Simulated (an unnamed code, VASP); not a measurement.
## One calculation of YF7, two programs

File INCAR:

```
ALGO = Normal
EDIFF = 1E-6
EDIFFG = -0.04
ENCUT = 600
GGA = PE
IBRION = 2
ISIF = 3
ISMEAR = 0
ISPIN = 2
LASPH = T
LCHARG = F
LMAXMIX = 4
LORBIT = 11
LREAL = F
LWAVE = F
MAGMOM = 0 1 1 1 1 1 1 1
NELM = 150
NSW = 90
PREC = Accurate
SIGMA = 0.1
```

Contents of KPOINTS:

```
k-points
0
Gamma
  4 4 4
```

File POSCAR:

```
YF7
1.0
    0.0000000000      3.7658046800      3.7658046800
    3.7658046800      0.0000000000      3.7658046800
    3.7658046800      3.7658046800      0.0000000000
Y F
1 7
Direct
    0.0000000000      0.0000000000      0.0000000000
    0.5000000000      0.5000000000      0.5000000000
    0.0000000000      0.0000000000      0.5000000000
    0.5000000000      0.0000000000      0.5000000000
    0.0000000000      0.5000000000      0.5000000000
    0.5000000000      0.5000000000      0.0000000000
    0.0000000000      0.5000000000      0.0000000000
    0.5000000000      0.0000000000      0.0000000000
```

Input for the unnamed code:

```yaml
crystal:
  lattice:
    - [0.0, 3.76580468, 3.76580468]
    - [3.76580468, 0.0, 3.76580468]
    - [3.76580468, 3.76580468, 0.0]
  atoms:
    - { symbol: "Y", position: [0.0, 0.0, 0.0] }
    - { symbol: F, position: [0.5, 0.5, 0.5], spin: 1.0 }
    - { symbol: F, position: [0.0, 0.0, 0.5], spin: 1.0 }
    - { symbol: F, position: [0.5, 0.0, 0.5], spin: 1.0 }
    - { symbol: F, position: [0.0, 0.5, 0.5], spin: 1.0 }
    - { symbol: F, position: [0.5, 0.5, 0.0], spin: 1.0 }
    - { symbol: F, position: [0.0, 0.5, 0.0], spin: 1.0 }
    - { symbol: F, position: [0.5, 0.0, 0.0], spin: 1.0 }
basis:
  ecutwfc: 420
kpoints:
  mp_grid: { grid: [4, 4, 4] }
hamiltonian:
  xc: pbe
scf:
  occupations: { method: gaussian, width: 0.1 }
  lower_state_search: "off"
output:
  forces: true
  stress: true
  eigenvalues: true
  populations: true
magnetization:
  spin_polarized: true
relax:
  adjacent_minimum: "off"
  f_tol: 0.04
  max_steps: 70
  cell: { stress_tol: 0.4 }
```

Change from the starting cell: species swapped into the LiPd7 type (Fm-3m, No. 225).

Alike in both runs: task relaxation of cell and atoms; functional PBE; k mesh 4 × 4 × 4; occupations gaussian, width 0.1 eV; collinear spin.

```csv
,VASP,unnamed code
version,VASP 6.6.1,unnamed code
potentials or method,"VASP PAW PBE potentials, release 64 (Y_sv, F)","scalar-relativistic, plane waves, PAW"
plane-wave cutoff (eV),600,420
valence electrons in the cell,60,60
```

|  | VASP | unnamed code | unnamed code less VASP |
| --- | --- | --- | --- |
| gap on the k mesh at the Fermi level, each at its own relaxed structure (eV) | none | none | - |
| net moment per atom (μB) | 0.50 | 0.50 | 0.000 |
| size of the moment on the site where the two differ most (μB) | 0.83 | 0.90 | +0.074 |
| relaxed volume (Å³/atom) | 10.70 | 10.79 | +0.092 |
| relaxed cell length with the largest relative difference (Å) | 4.947 | 4.961 | +0.0142 |
| energy change over the relaxation (meV/atom) | -122 | -112 | +9.5 |

Site moments also hang on the region over which each program counts them. A gap of «none» marks a metal or a gap that the smearing closes.

Caveats: the k mesh is coarse (spacing up to 0.36 Å⁻¹), so the values aren't converged; the volume moved by over 15 % (VASP).

Cost of the runs:

- unnamed code: 31 s of wall time on 1 thread of an Arm Neoverse V2, started by `dft run input.yaml --threads 1 --pin off --max-ram 2048MiB --backend cpu --events-out ev --progress --plain --runs-dir out`.

Each run was timed once on a shared host, so it is rough. The unnamed code's time covers its whole relaxation, of 7 steps. The unnamed code was a development build. These times show the scale of the cost.
